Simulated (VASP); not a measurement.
# MnO2 (MnO2 monolayer) in VASP: single point with LDA+U

Aim: the single point of MnO2 (MnO2 monolayer) with LDA+U.

Program: VASP 6.6.1. These are calculated values, not measurements. Logs are shortened: lines on timing, memory, paths and dates and some standing lists are left out, and cuts for length are marked.

### Step 1. The cell of the first run

The cell holds a slab with vacuum, 3 atoms: a = 2.857 Å, b = 2.857 Å, c = 16.897 Å, α = 90.00°, β = 90.00°, γ = 120.00°.

### Step 2. Single point, LDA+U, collinear spin, ferromagnetic start

Input file INCAR:

```
ALGO = Normal ; EDIFF = 1E-6
ENCUT = 520 ; ISIF = 2
ISMEAR = -1 ; ISPIN = 2
LASPH = T ; LCHARG = F
LDAU = T ; LDAUJ = 0 0
LDAUL = 2 -1 ; LDAUPRINT = 1
LDAUTYPE = 2 ; LDAUU = 5 0
LMAXMIX = 4 ; LORBIT = 11
LREAL = F ; LWAVE = F
MAGMOM = 4.5 0 0 ; NBANDS = 24
NELM = 150 ; PREC = Accurate
SIGMA = 0.06
```

Input file KPOINTS:

```
k-points
0
Gamma
  11 11 1
```

Input file POSCAR:

```
MnO2
1.0
    2.8568700030      0.0000000000      0.0000000000
   -1.4284350010      2.4741219980      0.0000000000
    0.0000000000      0.0000000000     16.8968910000
Mn O
1 2
Direct
    0.0000000000      0.0000000000      0.5000000000
    0.6666666670      0.3333333330      0.5561310000
    0.3333333330      0.6666666670      0.4438690000
```

Potentials or basis: VASP PAW LDA potentials, release 64 (Mn_pv, O).

Started as:

```bash
$ cat potpaw_LDA.64/Mn_pv/POTCAR potpaw_LDA.64/O/POTCAR > POTCAR
$ mpirun -np 1 vasp_std > vasp.out
```

OUTCAR:

```text
EDIFF = 1E-6
   ENCUT = 520
   ISIF = 2
   ISMEAR = -1
   ISPIN = 2
   LASPH = T
   LORBIT = 11
   LREAL = F
   NELM = 150
   PREC = Accurate

 ion  position               nearest neighbor table
   1  0.000  0.000  0.500-   2 1.90   3 1.90   3 1.90   2 1.90   2 1.90   3 1.90
   2  0.667  0.333  0.556-   1 1.90   1 1.90   1 1.90
   3  0.333  0.667  0.444-   1 1.90   1 1.90   1 1.90

  LATTYP: Found a hexagonal cell.
 ALAT       =     2.8568700030
 C/A-ratio  =     5.9144766763

  Lattice vectors:

 A1 = (   2.8568700030,   0.0000000000,   0.0000000000)
 A2 = (  -1.4284350010,   2.4741219980,   0.0000000000)
 A3 = (   0.0000000000,   0.0000000000,  16.8968910000)

Analysis of symmetry for initial positions (statically):
=====================================================================
 Subroutine PRICEL returns:
 Original cell was already a primitive cell.

 Routine SETGRP: Setting up the symmetry group for a
 hexagonal supercell.

 Subroutine GETGRP returns: Found 12 space group operations
 (whereof 12 operations were pure point group operations)
 out of a pool of 24 trial point group operations.

The static configuration has the point symmetry D_3d.

Analysis of symmetry for dynamics (positions and initial velocities):
=====================================================================
 Subroutine PRICEL returns:
 Original cell was already a primitive cell.

 Routine SETGRP: Setting up the symmetry group for a
 hexagonal supercell.

 Subroutine GETGRP returns: Found 12 space group operations
 (whereof 12 operations were pure point group operations)
 out of a pool of 24 trial point group operations.

The dynamic configuration has the point symmetry D_3d.

Analysis of structural, dynamic, and magnetic symmetry:
=====================================================================
 Subroutine PRICEL returns:
 Original cell was already a primitive cell.

 Routine SETGRP: Setting up the symmetry group for a
 hexagonal supercell.

 Subroutine GETGRP returns: Found 12 space group operations
 (whereof 12 operations were pure point group operations)
 out of a pool of 24 trial point group operations.

The overall configuration has the point symmetry D_3d.

 Subroutine INISYM returns: Found 12 space group operations
 (whereof 12 operations are pure point group operations),
 and found     1 'primitive' translations

----------------------------------------------------------------------------------------

                                     Primitive cell

  volume of cell :     119.4314

  direct lattice vectors                    reciprocal lattice vectors
     2.856870003  0.000000000  0.000000000     0.350033428  0.202091894  0.000000000
    -1.428435001  2.474121998  0.000000000     0.000000000  0.404183788  0.000000000
     0.000000000  0.000000000 16.896891000     0.000000000  0.000000000  0.059182485

  length of vectors
     2.856870003  2.856870003 16.896891000     0.404183788  0.404183788  0.059182485

  position of ions in fractional coordinates (direct lattice)
     0.000000000  0.000000000  0.500000000
     0.666666667  0.333333333  0.556131000
     0.333333333  0.666666667  0.443869000

  ion indices of the primitive-cell ions
   primitive index   ion index
                 1           1
                 2           2
                 3           3

----------------------------------------------------------------------------------------

 KPOINTS: k-points
[... 68 lines left out ...]
   TEBEG  =    0.0;   TEEND  =   0.0 temperature during run
   PSTRESS=    0.0 pullay stress
   NELECT =      25.0000    total number of electrons
   NUPDOWN=      -1.0000    fix difference up-down
   EMIN   =  10.00;   EMAX   =-10.00  energy-range for DOS
   EFERMI =   0.00;   METHOD = LEGACY
   ISMEAR =    -1;   SIGMA  =   0.06  broadening in eV -4-tet -1-fermi 0-gaus
   EFERMI_NEDOS =   21; number of points for ismear=-14 and -15
   IALGO  =     38    algorithm
   IMIX   =      4    mixing-type and parameters
     AMIX     =   0.40;   BMIX     =  1.00
     AMIX_MAG =   1.60;   BMIX_MAG =  1.00
  volume/ion in A,a.u.               =      39.81       268.65
  Fermi-wavevector in a.u.,A,eV,Ry     =   0.972035  1.836880 12.855500  0.944853
  Thomas-Fermi vector in A             =   2.102301
   LORBIT       =     11    0 simple, 1 ext, 2 COOP (PROOUT), +10 PAW based schemes
 LDA+U is selected, type is set to LDAUTYPE =  2
   angular momentum for each species LDAUL =     2   -1
   U (eV)           for each species LDAUU =   5.0  0.0
   J (eV)           for each species LDAUJ =   0.0  0.0
   GGA     = CA    functional components
   LHFCALC =     F    Hartree Fock is set to
   AEXX    =    0.0000 exact exchange contribution
   IVDW    =     0    specifies the selected vdW correction
   LEPSILON=     F    determine dielectric tensor
   LRPA    =     F    only Hartree local field effects (RPA)
 spin polarized calculation
  energy-cutoff  :      520.00
  volume of cell :      119.43
 maximum number of plane-waves:      3237
 NGX is ok and might be reduce to    24
   NGX = 11   NGY = 11   NGZ = 63

atom =   1  type =  1  l = 2

 onsite density matrix

spin component  1

  0.7982  0.0000 -0.0000 -0.1979 -0.0000
  0.0000  0.7321 -0.0000  0.0000 -0.1979
 -0.0000 -0.0000  0.9644  0.0000  0.0000
 -0.1979  0.0000  0.0000  0.7321 -0.0000
 -0.0000 -0.1979  0.0000 -0.0000  0.7982

spin component  2

  0.1952 -0.0000 -0.0000  0.1184  0.0000
 -0.0000  0.2137  0.0000  0.0000  0.1184
 -0.0000  0.0000  0.0824 -0.0000  0.0000
  0.1184  0.0000 -0.0000  0.2137  0.0000
  0.0000  0.1184  0.0000  0.0000  0.1952

 occupancies and eigenvectors

  o =  0.0824  v =  0.0000  0.0000  0.0000  0.0000  0.0000 -0.0000 -0.0000 -1.0000  0.0000  0.0000      0.0000  0.0000  0.0000  0.0000  0.0000  0.0000  0.0000  0.0000  0.0000  0.0000
  o =  0.0857  v =  0.0000  0.0000  0.0000  0.0000  0.0000  0.5643  0.4344 -0.0000 -0.5219 -0.4697      0.0000  0.0000  0.0000  0.0000  0.0000  0.0000  0.0000  0.0000  0.0000  0.0000
  o =  0.0857  v =  0.0000  0.0000  0.0000  0.0000  0.0000 -0.4697  0.5219  0.0000  0.4344 -0.5643      0.0000  0.0000  0.0000  0.0000  0.0000  0.0000  0.0000  0.0000  0.0000  0.0000
  o =  0.3232  v =  0.0000  0.0000  0.0000  0.0000  0.0000 -0.5219  0.4696  0.0000 -0.5643  0.4344      0.0000  0.0000  0.0000  0.0000  0.0000  0.0000  0.0000  0.0000  0.0000  0.0000
  o =  0.3232  v =  0.0000  0.0000  0.0000  0.0000  0.0000  0.4344  0.5643 -0.0000  0.4696  0.5219      0.0000  0.0000  0.0000  0.0000  0.0000  0.0000  0.0000  0.0000  0.0000  0.0000
  o =  0.5645  v = -0.4968  0.4882 -0.0000 -0.5865  0.4135  0.0000  0.0000  0.0000  0.0000  0.0000      0.0000  0.0000  0.0000  0.0000  0.0000  0.0000  0.0000  0.0000  0.0000  0.0000
  o =  0.5645  v = -0.4135 -0.5865 -0.0000 -0.4882 -0.4968  0.0000  0.0000  0.0000  0.0000  0.0000      0.0000  0.0000  0.0000  0.0000  0.0000  0.0000  0.0000  0.0000  0.0000  0.0000
  o =  0.9644  v = -0.0000 -0.0000 -1.0000  0.0000  0.0000  0.0000  0.0000  0.0000  0.0000  0.0000      0.0000  0.0000  0.0000  0.0000  0.0000  0.0000  0.0000  0.0000  0.0000  0.0000
  o =  0.9658  v = -0.5865 -0.4135  0.0000  0.4968  0.4881  0.0000  0.0000  0.0000  0.0000  0.0000      0.0000  0.0000  0.0000  0.0000  0.0000  0.0000  0.0000  0.0000  0.0000  0.0000
  o =  0.9658  v =  0.4881 -0.4968 -0.0000 -0.4135  0.5865  0.0000  0.0000  0.0000  0.0000  0.0000      0.0000  0.0000  0.0000  0.0000  0.0000  0.0000  0.0000  0.0000  0.0000  0.0000

 number of electron      25.0000004 magnetization       2.9999540

 Free energy of the ion-electron system (eV)
  ---------------------------------------------------
  ext. energy  EPLUGINS =         0.00000000
  ---------------------------------------------------
  free energy    TOTEN  =       -22.65196076 eV

  energy without entropy =      -22.65196076  energy(sigma->0) =      -22.65196076

 E-fermi :  -4.7321     XC(G=0):  -3.5520

 val. band max:       -5.8572778890   @ k =   0.1818   0.1818   0.0000
 cond. band min:      -3.6552885533   @ k =   0.2727  -0.0000   0.0000
 fundamental gap:      2.2019893358
 Fermi energy:        -4.7321066435

 spin component 1

 k-point     1 :       0.0000    0.0000    0.0000
  band No.  band energies     occupation
      1     -55.1591      1.00000
      2     -55.1591      1.00000
      3     -55.1316      1.00000
      4     -24.1805      1.00000
      5     -21.8317      1.00000
      6     -11.9807      1.00000
[... 421 lines left out ...]
     23      10.4630      0.00000
     24      10.6568      0.00000
 Fermi energy:        -4.7321066435

 spin component 2

 k-point     1 :       0.0000    0.0000    0.0000
  band No.  band energies     occupation
      1     -51.9944      1.00000
      2     -51.9944      1.00000
      3     -51.8333      1.00000
      4     -24.1425      1.00000
      5     -21.9273      1.00000
      6      -9.6796      1.00000
[... 421 lines left out ...]
     23      10.6429      0.00000
     24      10.7965      0.00000

------------------------ aborting loop because EDIFF is reached ----------------------------------------

  FORCE on cell =-STRESS in cart. coord.  units (eV):
  Direction    XX          YY          ZZ          XY          YZ          ZX
  --------------------------------------------------------------------------------------
  -------------------------------------------------------------------------------------
  Total       -0.2061036     -0.2061036     -0.3222864     -0.0000000      0.0000000      0.0000000
  in kB       -2.7648898     -2.7648898     -4.3234874     -0.0000000      0.0000000      0.0000000
  external PRESSURE =      -3.2844224 kB  Pullay stress =       0.0000000 kB

 VOLUME and BASIS-vectors are now :
 -----------------------------------------------------------------------------
  energy-cutoff  :      520.00
  volume of cell :      119.43
      direct lattice vectors                 reciprocal lattice vectors
     2.856870003  0.000000000  0.000000000     0.350033428  0.202091894  0.000000000
    -1.428435001  2.474121998  0.000000000     0.000000000  0.404183788  0.000000000
     0.000000000  0.000000000 16.896891000     0.000000000  0.000000000  0.059182485

 POSITION                                       TOTAL-FORCE (eV/Angst)
 -----------------------------------------------------------------------------------
      0.00000      0.00000      8.44845        -0.000000      0.000000      0.000000
      1.42844      0.82471      9.39688        -0.000000      0.000000     -0.142782
     -0.00000      1.64941      7.50001         0.000000     -0.000000      0.142782
 -----------------------------------------------------------------------------------
    total drift:                               -0.000000     -0.000000      0.000000

  FREE ENERGIE OF THE ION-ELECTRON SYSTEM (eV)
  ---------------------------------------------------
  free  energy   TOTEN  =       -22.6519607616 eV

  energy  without entropy=      -22.6519607591  energy(sigma->0) =      -22.65196076

 total charge

# of ion       s       p       d       tot
------------------------------------------
    1        0.368   6.489   4.891  11.748
    2        1.571   3.411   0.000   4.981
    3        1.571   3.411   0.000   4.981
--------------------------------------------------
tot          3.509  13.310   4.891  21.710

 magnetization (x)

# of ion       s       p       d       tot
------------------------------------------
    1        0.029   0.037   3.122   3.188
    2        0.002  -0.107   0.000  -0.106
    3        0.002  -0.107   0.000  -0.106
--------------------------------------------------
tot          0.032  -0.177   3.122   2.976
```

It took 2.4 min on 1 thread of Intel Xeon 6975P-C (Granite Rapids), shared host; peak memory 0.24 GiB.

What came out:

* Free energy: -22.6520 eV
* Largest force: 0.143 eV/Å
* Band gap on the k mesh: 2.20 eV, indirect (least direct gap 2.30 eV)
* Net moment: 3.00 μB per cell
* Site moments: Mn +3.19; O -0.11 μB
* Valence electrons inside the program's atomic spheres: Mn 11.75; O 4.98

Forces on the atoms (eV/Å):
```
Mn   0.000  0.000  0.000
O    0.000  0.000 -0.143
O    0.000  0.000  0.143
```

Eigenvalues of the final occupation matrices:
```tsv
site	spin	trace	eigenvalues
site 1 d	1	4.03	0.56 0.56 0.96 0.97 0.97
site 1 d	2	0.90	0.08 0.09 0.09 0.32 0.32
```

Caveat: only a ferromagnetic start was run, and an antiferromagnetic order may lie lower in energy.
